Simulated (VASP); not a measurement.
Level of theory: PBEsol GGA, VASP's PBE PAW potentials (set 64) (plane waves; VASP).

A VASP calculation is set up with these files.

File KPOINTS:
```
Automatic mesh
0
Gamma
9 9 9
0 0 0
```

**POSCAR**
```
As
1
    1.8503750000     1.0683150000     3.6509950000
   -1.8503750000     1.0683150000     3.6509950000
    0.0000000000    -2.1366290000     3.6509950000
As
2
Direct
  0.2244300000   0.2244300000   0.2244300000
  0.7755700000   0.7755700000   0.7755700000
```

### INCAR
```
ISIF = 2
EDIFF = 1E-6   # SCF stop (eV)
SYSTEM = As
ALGO = Normal   # blocked Davidson
LMAXMIX = 4
ISMEAR = -1   # Fermi-Dirac
LWAVE = .FALSE.
PREC = Accurate
SIGMA = 0.1   # width (eV)
LASPH = .TRUE.   # aspherical one-centre terms
LCHARG = .FALSE.
NELM = 100
GGA = PS   # PBEsol
LREAL = .FALSE.
ENCUT = 300
```

POTCAR, in this order: As (PBE.64 set). Program: vasp_std.

The resulting files:

**OSZICAR**
```
       N       E                     dE             d eps       ncg     rms          rms(c)
DAV:   1     0.185313540187E+02    0.18531E+02   -0.31971E+03  1554   0.594E+02
DAV:   2    -0.940146431474E+01   -0.27933E+02   -0.27006E+02  2397   0.103E+02
DAV:   3    -0.102131686508E+02   -0.81170E+00   -0.80946E+00  1786   0.201E+01
DAV:   4    -0.102165947432E+02   -0.34261E-02   -0.34254E-02  1850   0.140E+00
DAV:   5    -0.102166052329E+02   -0.10490E-04   -0.10489E-04  1749   0.679E-02    0.360E+00
DAV:   6    -0.101886146068E+02    0.27991E-01   -0.99701E-03  1667   0.640E-01    0.215E+00
DAV:   7    -0.101741031847E+02    0.14511E-01   -0.19676E-02  1643   0.934E-01    0.701E-02
DAV:   8    -0.101741057941E+02   -0.26094E-05   -0.47214E-04  1574   0.163E-01    0.241E-02
DAV:   9    -0.101741216125E+02   -0.15818E-04   -0.39805E-05  1843   0.458E-02    0.135E-02
DAV:  10    -0.101741212888E+02    0.32379E-06   -0.24097E-06  1331   0.104E-02
   1 F= -.10174121E+02 E0= -.10169949E+02  d E =-.834456E-02
```

File OUTCAR:
```
------------------------ aborting loop because EDIFF is reached ----------------------------------------
  FORCE on cell =-STRESS in cart. coord.  units (eV):
  Direction    XX          YY          ZZ          XY          YZ          ZX
  --------------------------------------------------------------------------------------
  Total        0.8202168      0.8202171      0.1802238     -0.0000000      0.0000000      0.0000000
  in kB       30.3471431     30.3471523      6.6680876     -0.0000000      0.0000006      0.0000000
  external PRESSURE =      22.4541277 kB  Pullay stress =       0.0000000 kB
  volume of cell :       43.30
      direct lattice vectors                 reciprocal lattice vectors
     1.850375000  1.068315000  3.650995000     0.270215497  0.156008966  0.091299298
    -1.850375000  1.068315000  3.650995000    -0.270215497  0.156008966  0.091299298
     0.000000000 -2.136629000  3.650995000     0.000000000 -0.312017932  0.091299341
 POSITION                                       TOTAL-FORCE (eV/Angst)
 -----------------------------------------------------------------------------------
      0.00000      0.00000      2.45818         0.000000      0.000000      0.589724
      0.00000      0.00000      8.49481         0.000000     -0.000000     -0.589724
 -----------------------------------------------------------------------------------
    total drift:                                0.000000     -0.000000      0.000000
  FREE ENERGIE OF THE ION-ELECTRON SYSTEM (eV)
  ---------------------------------------------------
  free  energy   TOTEN  =       -10.1741212888 eV

  energy  without entropy=      -10.1657767329  energy(sigma->0) =      -10.16994901
```
(Selected blocks of OUTCAR.)

The structure comes from a computed database's As entry; how it stands against other phases isn't given here. The cell was not relaxed at this level. The run is one of a series of settings (GGA = PS against the base run), some of them coarse on purpose.
